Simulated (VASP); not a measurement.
Computed with PBE GGA, VASP's PBE PAW potentials (set 64) (plane waves; VASP).

VASP ran on this input.

### POSCAR
```
Cr
1
    2.8573166595     0.0000000000     0.0000000000
    0.0000000000     2.8573166595     0.0071432916
    0.0000000000     0.0071432916     2.8573166595
Cr
2
Direct
  0.0000000000   0.0000000000   0.0000000000
  0.5000000000   0.5000000000   0.5000000000
```

KPOINTS:
```
Regular mesh
0
Gamma
12 12 12
```

**INCAR**
```
ALGO = Normal
EDIFF = 1E-7
ENCUT = 480
GGA = PE
ISIF = 2
ISMEAR = 1
ISPIN = 2
LASPH = .True.
LCHARG = .False.
LMAXMIX = 4
LORBIT = 10
LREAL = .False.
LWAVE = .False.
MAGMOM = 1.0 -1.0
NELM = 100
PREC = Accurate
SIGMA = 0.1
SYSTEM = Cr
```

POTCAR, in this order: Cr_pv (PBE.64 set). Program: vasp_std.

The resulting files:

OSZICAR:
```
       N       E                     dE             d eps       ncg     rms          rms(c)
DAV:   1     0.221808774917E+03    0.22181E+03   -0.13802E+04 19336   0.174E+03
DAV:   2    -0.144891759608E+02   -0.23630E+03   -0.23465E+03 20288   0.487E+02
DAV:   3    -0.221830524154E+02   -0.76939E+01   -0.76460E+01 25416   0.100E+02
DAV:   4    -0.222830191289E+02   -0.99967E-01   -0.99840E-01 22688   0.117E+01
DAV:   5    -0.222855867454E+02   -0.25676E-02   -0.25633E-02 27048   0.149E+00    0.184E+01
DAV:   6    -0.190660246503E+02    0.32196E+01   -0.19242E+01 20624   0.528E+01    0.402E+00
DAV:   7    -0.190614930509E+02    0.45316E-02   -0.23488E-01 20872   0.695E+00    0.241E+00
DAV:   8    -0.190565221717E+02    0.49709E-02   -0.28838E-02 26176   0.157E+00    0.121E+00
DAV:   9    -0.190540843191E+02    0.24379E-02   -0.77969E-02 23792   0.206E+00    0.449E-01
DAV:  10    -0.190555126897E+02   -0.14284E-02   -0.43210E-03 27936   0.551E-01    0.348E-01
DAV:  11    -0.190594894019E+02   -0.39767E-02   -0.12092E-01 25760   0.216E+00    0.230E-01
DAV:  12    -0.190598008070E+02   -0.31141E-03   -0.37216E-03 22664   0.511E-01    0.992E-02
DAV:  13    -0.190598377727E+02   -0.36966E-04   -0.32226E-04 24712   0.190E-01    0.637E-02
DAV:  14    -0.190598922491E+02   -0.54476E-04   -0.56077E-04 25424   0.139E-01    0.342E-02
DAV:  15    -0.190599068358E+02   -0.14587E-04   -0.90724E-04 25200   0.180E-01    0.425E-03
DAV:  16    -0.190599078820E+02   -0.10462E-05   -0.11371E-05 19752   0.430E-02    0.445E-03
DAV:  17    -0.190599073989E+02    0.48310E-06   -0.56713E-07 28264   0.803E-03    0.363E-03
DAV:  18    -0.190599070791E+02    0.31975E-06   -0.92726E-08  9856   0.332E-03    0.441E-03
DAV:  19    -0.190599070937E+02   -0.14599E-07   -0.23443E-07 12640   0.276E-03
   1 F= -.19059907E+02 E0= -.19059901E+02  d E =-.192589E-04  mag=     0.0000
```

OUTCAR:
```
------------------------ aborting loop because EDIFF is reached ----------------------------------------
  FORCE on cell =-STRESS in cart. coord.  units (eV):
  Direction    XX          YY          ZZ          XY          YZ          ZX
  --------------------------------------------------------------------------------------
  Total        0.1845699      0.1819987      0.1819987      0.0000000     -0.0641350      0.0000000
  in kB       12.6764908     12.4998954     12.4998954      0.0000000     -4.4048696      0.0000000
  external PRESSURE =      12.5587605 kB  Pullay stress =       0.0000000 kB
  volume of cell :       23.33
      direct lattice vectors                 reciprocal lattice vectors
     2.857316659  0.000000000  0.000000000     0.349978711  0.000000000  0.000000000
     0.000000000  2.857316659  0.007143292     0.000000000  0.349980898 -0.000874952
     0.000000000  0.007143292  2.857316659     0.000000000 -0.000874952  0.349980898
 POSITION                                       TOTAL-FORCE (eV/Angst)
 -----------------------------------------------------------------------------------
      0.00000      0.00000      0.00000         0.000000     -0.000000     -0.000000
      1.42866      1.43223      1.43223        -0.000000      0.000000      0.000000
 -----------------------------------------------------------------------------------
    total drift:                               -0.000000      0.000000      0.000000
  FREE ENERGIE OF THE ION-ELECTRON SYSTEM (eV)
  ---------------------------------------------------
  free  energy   TOTEN  =       -19.0599070937 eV

  energy  without entropy=      -19.0598878348  energy(sigma->0) =      -19.05990067

 total charge

# of ion       s       p       d       tot
------------------------------------------
    1        0.437   6.398   4.205  11.040
    2        0.437   6.398   4.205  11.040
--------------------------------------------------
tot          0.873  12.797   8.410  22.080

 magnetization (x)

# of ion       s       p       d       tot
------------------------------------------
    1        0.013   0.008   1.032   1.053
    2       -0.013  -0.008  -1.032  -1.053
--------------------------------------------------
tot          0.000   0.000   0.000   0.000
```
(Selected blocks of OUTCAR.)

The compound is Cr in the bcc, AFM order structure. This cell was strained or had an atom moved on purpose.
